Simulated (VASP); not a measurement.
All values below come from TPSS meta-GGA, VASP's PBE PAW potentials (set 64) (plane waves; VASP).

The input files of a VASP run:

**POSCAR**
```
H atom
1
   12.0000000000     0.0000000000     0.0000000000
    0.0000000000    12.5000000000     0.0000000000
    0.0000000000     0.0000000000    13.0000000000
H
1
Direct
  0.0000000000   0.0000000000   0.0000000000
```

### KPOINTS
```
kpoints
0
G
1 1 1
0 0 0
```

### INCAR
```
# general
SYSTEM  = H atom
PREC    = Normal
ENCUT   = 520
LREAL   = .FALSE.
LASPH   = .TRUE.
ISYM    = 0

# electronic loop
EDIFF   = 1E-6
NELM    = 200
ALGO    = All
LMIXTAU = .TRUE.

# smearing
ISMEAR  = 0
SIGMA   = 0.01

# functional
METAGGA = TPSS

# spin
ISPIN   = 2
MAGMOM  = 1
NUPDOWN = 1

# output
LWAVE   = .FALSE.
LCHARG  = .FALSE.
LORBIT  = 10
```

POTCAR, in this order: H (PBE.64 set). Program: vasp_gam. Read from the step before: WAVECAR.

What VASP printed:

### OSZICAR
```
       N       E                     dE             d eps       ncg     rms           ort
SDA:   1    -0.111714678319E+01   -0.11171E+01    0.00000E+00     5   0.193E-01   0.000E+00
SDA:   2    -0.112266081303E+01   -0.55140E-02   -0.41631E-02     5   0.549E-02   0.781E-02
CGA:   3    -0.112492234140E+01   -0.22615E-02   -0.21854E-02     5   0.213E-03   0.310E-03
SDA:   4    -0.112493315720E+01   -0.10816E-04   -0.10930E-04     5   0.171E-03   0.202E-03
 trl   5    -0.112493315702E+01    0.18544E-09   -0.88116E-04     5   0.171E-03   0.171E-03
SDA:   6    -0.112493315648E+01    0.72343E-09   -0.88116E-04     5   0.167E-03   0.171E-03
   1 F= -.11249332E+01 E0= -.11249332E+01  d E =-.101146E-13  mag=     1.0000
```

**OUTCAR**
```
------------------------ aborting loop because EDIFF is reached ----------------------------------------
  FORCE on cell =-STRESS in cart. coord.  units (eV):
  Direction    XX          YY          ZZ          XY          YZ          ZX
  --------------------------------------------------------------------------------------
  Total       -0.0315897     -0.0326165     -0.0314551      0.0000102      0.0000406      0.0000118
  in kB       -0.0259550     -0.0267987     -0.0258444      0.0000084      0.0000334      0.0000097
  external PRESSURE =      -0.0261994 kB  Pullay stress =       0.0000000 kB
  volume of cell :     1950.00
      direct lattice vectors                 reciprocal lattice vectors
    12.000000000  0.000000000  0.000000000     0.083333333  0.000000000  0.000000000
     0.000000000 12.500000000  0.000000000     0.000000000  0.080000000  0.000000000
     0.000000000  0.000000000 13.000000000     0.000000000  0.000000000  0.076923077
 POSITION                                       TOTAL-FORCE (eV/Angst)
 -----------------------------------------------------------------------------------
      0.00000      0.00000      0.00000        -0.024882      0.008248     -0.004712
 -----------------------------------------------------------------------------------
    total drift:                               -0.024882      0.008248     -0.004712
  FREE ENERGIE OF THE ION-ELECTRON SYSTEM (eV)
  ---------------------------------------------------
  free  energy   TOTEN  =        -1.1249331565 eV

  energy  without entropy=       -1.1249331565  energy(sigma->0) =       -1.12493316

 total charge

# of ion       s       p       d       tot
------------------------------------------
    1        0.383   0.000   0.000   0.383

 magnetization (x)

# of ion       s       p       d       tot
------------------------------------------
    1        0.383   0.000   0.000   0.383
```
(Selected blocks of OUTCAR.)

**OUTCAR**
```
 val. band max:       -7.7620085948   @ k =   0.0000   0.0000   0.0000

 cond. band min:      -0.1735663108   @ k =   0.0000   0.0000   0.0000


 Fermi energy:        -7.6445750902

 spin component 1

 k-point     1 :       0.0000    0.0000    0.0000
  band No.  band energies     occupation
      1      -7.7620      1.00000
      2      -0.1736      0.00000
      3       0.5089      0.00000
      4       0.5554      0.00000
      5       0.6075      0.00000

 Fermi energy:        -8.1456459400

 spin component 2

 k-point     1 :       0.0000    0.0000    0.0000
  band No.  band energies     occupation
      1      -0.0139      0.00000
      2       0.8843      0.00000
      3       0.8863      0.00000
      4       0.9578      0.00000
      5       0.9608      0.00000
```

The one electron fills the spin-up 1s level, which is the atom's ground state.

The cell is a free atom in a box.
